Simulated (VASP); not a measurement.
```
Rb
1.0
   -2.87135     2.88335     2.85123
    2.87135    -2.88335     2.85123
    2.87135     2.88335    -2.85123
Rb
1
Direct
  0.00000   0.00000   0.00000
```

The base run (VASP): PBE GGA, plane waves, VASP's PBE PAW potentials (set 64). Settings: 400 eV cut-off, 8×8×8 Γ-centred mesh, first-order Methfessel-Paxton smearing of 0.10 eV, potentials Rb_sv.

One setting is varied; ΔE counts from the base run. The base run took about 40 core-seconds. Costs are core time on shared hosts, one run each; read them as rough ratios.

```json
[
 {"setting": "AMIX = 1.0, BMIX = 1.0, IMIX = 4", "cost over the base run": "within a factor of 2", "electronic steps": "10", "ΔE (meV/atom)": "0.0"},
 {"setting": "AMIX = 1.0, BMIX = 3.0, IMIX = 4", "cost over the base run": "within a factor of 2", "electronic steps": "11", "ΔE (meV/atom)": "0.0"},
 {"setting": "base run", "cost over the base run": "reference", "electronic steps": "10", "ΔE (meV/atom)": "0.0"},
 {"setting": "AMIX = 1.0, BMIX = 1.0, IMIX = 1", "cost over the base run": "within a factor of 2", "electronic steps": "10", "ΔE (meV/atom)": "0.0"},
 {"setting": "AMIX = 0.2, BMIX = 3.0, IMIX = 4", "cost over the base run": "within a factor of 2", "electronic steps": "12", "ΔE (meV/atom)": "0.0"},
 {"setting": "AMIX = 0.1, BMIX = 1.0, IMIX = 1", "cost over the base run": "[?]", "electronic steps": "[?]", "ΔE (meV/atom)": "0.0"}
]
```

Fill in the missing entries.

- AMIX = 0.1, BMIX = 1.0, IMIX = 1, cost over the base run: about 3 times
- AMIX = 0.1, BMIX = 1.0, IMIX = 1, electronic steps: 46

Left out are runs that failed, have no time on record or changed the cell.

The compound is Rb in the bcc structure. The cell was not relaxed at this level, it is distorted from the ideal structure.
